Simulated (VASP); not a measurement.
Energy against volume of AlB2 (AlB2 type). These are PBE GGA, VASP's PBE PAW potentials (set 64) (plane waves; VASP 6.6.1) values and carry that method's errors. Run with 520 eV cut-off, 12×12×9 Γ-centred mesh, first-order Methfessel-Paxton smearing of 0.10 eV, potentials Al B.

Shape and ions are relaxed at each volume.

```json
[
 {"V (Å³/atom)": "8.332", "E (eV/atom)": "-5.75556"},
 {"V (Å³/atom)": "8.590", "E (eV/atom)": "-5.76005"},
 {"V (Å³/atom)": "8.847", "E (eV/atom)": "-5.75655"},
 {"V (Å³/atom)": "9.105", "E (eV/atom)": "-5.74581"}
]
```

Task: Fit these four points and predict the energy of the run at 8.074 Å³/atom.

Result: A cubic in V^(−2/3), the third-order Birch-Murnaghan form, passes through the four points with V0 = 8.60 Å³/atom and B0 = 165 GPa, and gives -5.7422 eV/atom there. The run gave -5.7409 eV/atom, +1.3 meV/atom from the fit; all five points give B0 = 171 GPa.

The compound is AlB2 in the AlB2 type structure. It was relaxed first.
